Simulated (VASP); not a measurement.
# SbC (P4/mmm) in VASP: single point with PBE+D3(BJ)

Aim: the single point of SbC with PBE+D3(BJ).

Everything below comes from runs of VASP 6.6.1. Logs are shortened: lines on timing, memory, paths and dates and some standing lists are left out, and cuts for length are marked.

### Step 1. The cell of the first run

The structure is tetragonal, space group P4/mmm (No. 123). Conventional cell: a = 2.780 Å, b = 2.780 Å, c = 3.753 Å, α = 90.00°, β = 90.00°, γ = 90.00°. C (site symmetry 4/mmm) has 8 Sb at 2.72 Å and 4 C at 2.78 Å within 3.6 Å. Within 3.6 Å of Sb (site symmetry 4/mmm) lie 8 C at 2.72 Å and 4 Sb at 2.78 Å.

### Step 2. Single point, PBE+D3(BJ)

File INCAR:

```
SYSTEM = SbC
PREC     = Accurate       ! precision mode
ENCUT    = 600            ! plane-wave cutoff, eV
EDIFF    = 1E-6           ! SCF threshold, eV
ISMEAR   = -1             ! smearing method
SIGMA    = 0.05           ! smearing width, eV
LREAL    = .FALSE.        ! projectors in reciprocal space
LASPH    = .TRUE.         ! aspherical terms in the spheres
NELM     = 120            ! most SCF steps
ALGO     = Normal         ! electronic algorithm
ISIF     = 2              ! what is computed and relaxed
LWAVE    = .FALSE.        ! write WAVECAR
LCHARG   = .FALSE.        ! write CHGCAR
GGA      = PE             ! functional
IVDW     = 12             ! dispersion correction
NBANDS   = 12             ! bands
GGA_COMPAT= .FALSE.
```

File KPOINTS:

```
regular mesh
0
G
  7 7 6
  0 0 0
```

File POSCAR:

```
SbC
1.0
    2.7800000000      0.0000000000      0.0000000000
    0.0000000000      2.7800000000      0.0000000000
    0.0000000000      0.0000000000      3.7530000000
C Sb
1 1
Direct
    0.0000000000      0.0000000000      0.0000000000
    0.5000000000      0.5000000000      0.5000000000
```

Potentials or basis: VASP PAW PBE potentials, release 64 (C, Sb).

Command:

```
$ cat potpaw_PBE.64/C/POTCAR potpaw_PBE.64/Sb/POTCAR > POTCAR
$ mpirun -np 1 vasp_std > vasp.out
```

OUTCAR:

```text
SYSTEM = SbC
   PREC = Accurate
   ENCUT = 600
   EDIFF = 1E-6
   ISMEAR = -1
   LREAL = .FALSE.
   LASPH = .TRUE.
   NELM = 120
   ISIF = 2
   GGA = PE
   IVDW = 12
 IVDW          = 12

 ion  position               nearest neighbor table
   1  0.000  0.000  0.000-   2 2.72   2 2.72   2 2.72   2 2.72   2 2.72   2 2.72   2 2.72   2 2.72

   2  0.500  0.500  0.500-   1 2.72   1 2.72   1 2.72   1 2.72   1 2.72   1 2.72   1 2.72   1 2.72

  LATTYP: Found a simple tetragonal cell.
 ALAT       =     2.7800000000
 C/A-ratio  =     1.3500000000

  Lattice vectors:

 A1 = (   2.7800000000,   0.0000000000,   0.0000000000)
 A2 = (   0.0000000000,   2.7800000000,   0.0000000000)
 A3 = (   0.0000000000,   0.0000000000,   3.7530000000)

Analysis of symmetry for initial positions (statically):
=====================================================================
 Subroutine PRICEL returns:
 Original cell was already a primitive cell.

 Routine SETGRP: Setting up the symmetry group for a
 simple tetragonal supercell.

 Subroutine GETGRP returns: Found 16 space group operations
 (whereof 16 operations were pure point group operations)
 out of a pool of 16 trial point group operations.

The static configuration has the point symmetry D_4h.

Analysis of symmetry for dynamics (positions and initial velocities):
=====================================================================
 Subroutine PRICEL returns:
 Original cell was already a primitive cell.

 Routine SETGRP: Setting up the symmetry group for a
 simple tetragonal supercell.

 Subroutine GETGRP returns: Found 16 space group operations
 (whereof 16 operations were pure point group operations)
 out of a pool of 16 trial point group operations.

The dynamic configuration has the point symmetry D_4h.

 Subroutine INISYM returns: Found 16 space group operations
 (whereof 16 operations are pure point group operations),
 and found     1 'primitive' translations

----------------------------------------------------------------------------------------

                                     Primitive cell

  volume of cell :      29.0047

  direct lattice vectors                    reciprocal lattice vectors
     2.780000000  0.000000000  0.000000000     0.359712230  0.000000000  0.000000000
     0.000000000  2.780000000  0.000000000     0.000000000  0.359712230  0.000000000
     0.000000000  0.000000000  3.753000000     0.000000000  0.000000000  0.266453504

  length of vectors
     2.780000000  2.780000000  3.753000000     0.359712230  0.359712230  0.266453504

  position of ions in fractional coordinates (direct lattice)
     0.000000000  0.000000000  0.000000000
     0.500000000  0.500000000  0.500000000

  ion indices of the primitive-cell ions
   primitive index   ion index
                 1           1
                 2           2

----------------------------------------------------------------------------------------

 KPOINTS: regular mesh

Automatic generation of k-mesh.
 Grid dimensions read from file:
 generate k-points for:    7    7    6

 Generating k-lattice:

  Cartesian coordinates                     Fractional coordinates (reciprocal lattice)
     0.051387461  0.000000000  0.000000000     0.142857143  0.000000000  0.000000000
     0.000000000  0.051387461  0.000000000     0.000000000  0.142857143  0.000000000
     0.000000000  0.000000000  0.044408917     0.000000000  0.000000000  0.166666667

  Length of vectors
     0.051387461  0.051387461  0.044408917

  Shift w.r.t. Gamma in fractional coordinates (k-lattice)
     0.000000000  0.000000000  0.000000000

 Subroutine IBZKPT returns following result:
 ===========================================

 Found     40 irreducible k-points:

 Following reciprocal coordinates:
            Coordinates               Weight
  0.000000  0.000000  0.000000      1.000000
  0.142857  0.000000  0.000000      4.000000
  0.285714  0.000000  0.000000      4.000000
  0.428571  0.000000  0.000000      4.000000
  0.142857  0.142857  0.000000      4.000000
  0.285714  0.142857  0.000000      8.000000
[... 16 lines left out ...]
  0.285714  0.000000  0.333333      8.000000
  0.428571  0.000000  0.333333      8.000000
 [... further k-points ...]
   k-points           NKPTS =     40   k-points in BZ     NKDIM =     40   number of bands    NBANDS=     12
   number of dos      NEDOS =    301   number of ions     NIONS =      2
   total plane-waves  NPLWV =  17280
   dimension x,y,z NGX =    24 NGY =   24 NGZ =   30
   dimension x,y,z NGXF=    48 NGYF=   48 NGZF=   60
   ions per type =               1   1
   NGX,Y,Z   is equivalent  to a cutoff of  14.35, 14.35, 13.29 a.u.
   NGXF,Y,Z  is equivalent  to a cutoff of  28.70, 28.70, 26.58 a.u.
 SYSTEM =  SbC
   PREC   = accura    normal or accurate (medium, high low for compatibility)
   ISTART =      0    job   : 0-new  1-cont  2-samecut
   ICHARG =      2    charge: 1-file 2-atom 10-const
   ISPIN  =      1    spin polarized calculation?
   LNONCOLLINEAR =      F non collinear calculations
   LSORBIT =      F    spin-orbit coupling
   LASPH  =      T    aspherical Exc in radial PAW
   ENCUT  =  600.0 eV  44.10 Ry    6.64 a.u.   5.55  5.55  7.50*2*pi/ulx,y,z
   NELM   =    120;   NELMIN=  2; NELMDL= -5     # of ELM steps
   EDIFF  = 0.1E-05   stopping-criterion for ELM
   LREAL  =      F    real-space projection
   EDIFFG = 0.1E-04   stopping-criterion for IOM
   NSW    =      0    number of steps for IOM
   IBRION =     -1    ionic relax: 0-MD 1-quasi-New 2-CG
   NFREE  =      0    steps in history (QN), initial steepest desc. (CG)
   ISIF   =      2    stress and relaxation
   ISYM   =      2    0-nonsym 1-usesym 2-fastsym
   POTIM  = 0.5000    time-step for ionic-motion
   TEBEG  =    0.0;   TEEND  =   0.0 temperature during run
   PSTRESS=    0.0 pullay stress
   NELECT =       9.0000    total number of electrons
   NUPDOWN=      -1.0000    fix difference up-down
   EMIN   =  10.00;   EMAX   =-10.00  energy-range for DOS
   EFERMI =   0.00;   METHOD = LEGACY
   ISMEAR =    -1;   SIGMA  =   0.05  broadening in eV -4-tet -1-fermi 0-gaus
   EFERMI_NEDOS =   21; number of points for ismear=-14 and -15
   IALGO  =     38    algorithm
   IMIX   =      4    mixing-type and parameters
     AMIX     =   0.40;   BMIX     =  1.00
     AMIX_MAG =   1.60;   BMIX_MAG =  1.00
  volume/ion in A,a.u.               =      14.50        97.87
  Fermi-wavevector in a.u.,A,eV,Ry     =   1.108323  2.094426 16.713118  1.228380
  Thomas-Fermi vector in A             =   2.244848
   LORBIT       =      0    0 simple, 1 ext, 2 COOP (PROOUT), +10 PAW based schemes
   GGA     = PE    functional components
   LHFCALC =     F    Hartree Fock is set to
   AEXX    =    0.0000 exact exchange contribution
   IVDW    =    12    specifies the selected vdW correction
   LEPSILON=     F    determine dielectric tensor
   LRPA    =     F    only Hartree local field effects (RPA)
 non-spin polarized calculation
  energy-cutoff  :      600.00
  volume of cell :       29.00
 maximum number of plane-waves:       983
 NGX is ok and might be reduce to    24
   NGX = 11   NGY = 11   NGZ = 15

 number of electron       9.0000000 magnetization

 Free energy of the ion-electron system (eV)
  ---------------------------------------------------
  ext. energy  EPLUGINS =         0.00000000
  ---------------------------------------------------
  free energy    TOTEN  =        -8.08881833 eV

  energy without entropy =       -8.07979042  energy(sigma->0) =       -8.08430437

 E-fermi :  10.4188     XC(G=0): -11.5643

 val. band max:       10.3930179797   @ k =   0.1429   0.1429   0.1667
 cond. band min:      10.4872133247   @ k =   0.4286   0.1429   0.0000
 fundamental gap:      0.0941953450
 Fermi energy:        10.4188304111

 k-point     1 :       0.0000    0.0000    0.0000
  band No.  band energies     occupation
      1      -5.4720      2.00000
      2       3.8719      2.00000
      3       4.9904      2.00000
      4      10.7524      0.00253
      5      10.7524      0.00253
      6      16.9797      0.00000
      7      17.1693      0.00000
      8      17.9239      0.00000
      9      18.4724      0.00000
     10      18.4724      0.00000
     11      25.8823      0.00000
     12      25.8823      0.00000

 k-point     2 :       0.1429    0.0000    0.0000
  band No.  band energies     occupation
      1      -5.0786      2.00000
      2       3.9109      2.00000
      3       5.3962      2.00000
      4       8.9976      2.00000
      5      11.0081      0.00002
      6      15.6597      0.00000
      7      16.3325      0.00000
      8      17.6069      0.00000
      9      18.6388      0.00000
     10      21.0733      0.00000
     11      23.7927      0.00000
     12      26.1034      0.00000

 k-point     3 :       0.2857    0.0000    0.0000
  band No.  band energies     occupation
      1      -3.9012      2.00000
      2       3.1593      2.00000
      3       6.5671      2.00000
      4       7.0537      2.00000
      5      11.6498      0.00000
      6      12.8599      0.00000
      7      14.0811      0.00000
      8      18.5426      0.00000
      9      18.9151      0.00000
     10      23.3996      0.00000
     11      23.6715      0.00000
     12      25.6432      0.00000
[... 286 lines left out ...]
 k-point    23 :       0.2857    0.0000    0.3333
  band No.  band energies     occupation
      1      -2.8125      2.00000
      2       0.5304      2.00000
      3       5.6726      2.00000
      4       8.7770      2.00000
      5      12.0045      0.00000
      6      12.3296      0.00000
      7      16.1797      0.00000
      8      18.1051      0.00000
      9      20.0801      0.00000
     10      22.4687      0.00000
     11      24.5991      0.00000
     12      25.5295      0.00000

 k-point    24 :       0.4286    0.0000    0.3333
  band No.  band energies     occupation
      1      -0.9069      2.00000
      2       1.1797      2.00000
      3       3.4638      2.00000
      4       5.7906      2.00000
      5      12.3597      0.00000
      6      12.9142      0.00000
      7      16.1511      0.00000
      8      19.3711      0.00000
      9      21.4338      0.00000
     10      22.0517      0.00000
     11      23.5562      0.00000
     12      24.0114      0.00000

 [... further k-points ...]

------------------------ aborting loop because EDIFF is reached ----------------------------------------

 Edisp (eV)   -0.81634

 E8    (eV) :    -0.3460

  FORCE on cell =-STRESS in cart. coord.  units (eV):
  Direction    XX          YY          ZZ          XY          YZ          ZX
  --------------------------------------------------------------------------------------
  -------------------------------------------------------------------------------------
  Total       5.42306     5.42306    -1.51445     0.00000    -0.00000     0.00000
  in kB     299.56217   299.56217   -83.65589     0.00000    -0.00000     0.00000
  external pressure =      171.82 kB  Pullay stress =        0.00 kB

 VOLUME and BASIS-vectors are now :
 -----------------------------------------------------------------------------
  energy-cutoff  :      600.00
  volume of cell :       29.00
      direct lattice vectors                 reciprocal lattice vectors
     2.780000000  0.000000000  0.000000000     0.359712230  0.000000000  0.000000000
     0.000000000  2.780000000  0.000000000     0.000000000  0.359712230  0.000000000
     0.000000000  0.000000000  3.753000000     0.000000000  0.000000000  0.266453504

 POSITION                                       TOTAL-FORCE (eV/Angst)
 -----------------------------------------------------------------------------------
      0.00000      0.00000      0.00000         0.000000      0.000000      0.000000
      1.39000      1.39000      1.87650         0.000000      0.000000      0.000000
 -----------------------------------------------------------------------------------
    total drift:                               -0.000000      0.000000      0.000000

  FREE ENERGIE OF THE ION-ELECTRON SYSTEM (eV)
  ---------------------------------------------------
  free  energy   TOTEN  =        -8.9051557558 eV

  energy  without entropy=       -8.8961278415  energy(sigma->0) =       -8.90064180
```

It took 22 s on 1 thread of Intel Xeon 8259CL, shared host; peak memory 0.16 GiB.

What came out:

```yaml
Free_energy: -8.9052 eV
Pressure: 17.2 GPa
Band_gap_on_the_k_mesh: zero (an odd number of electrons rules out a gap without spin polarisation)
Dispersion_energy_per_atom: -0.408 eV
```

Caveat: three body term missing; the cell stands under pressure; spin-orbit coupling is left out, which moves the levels of the heavy elements.
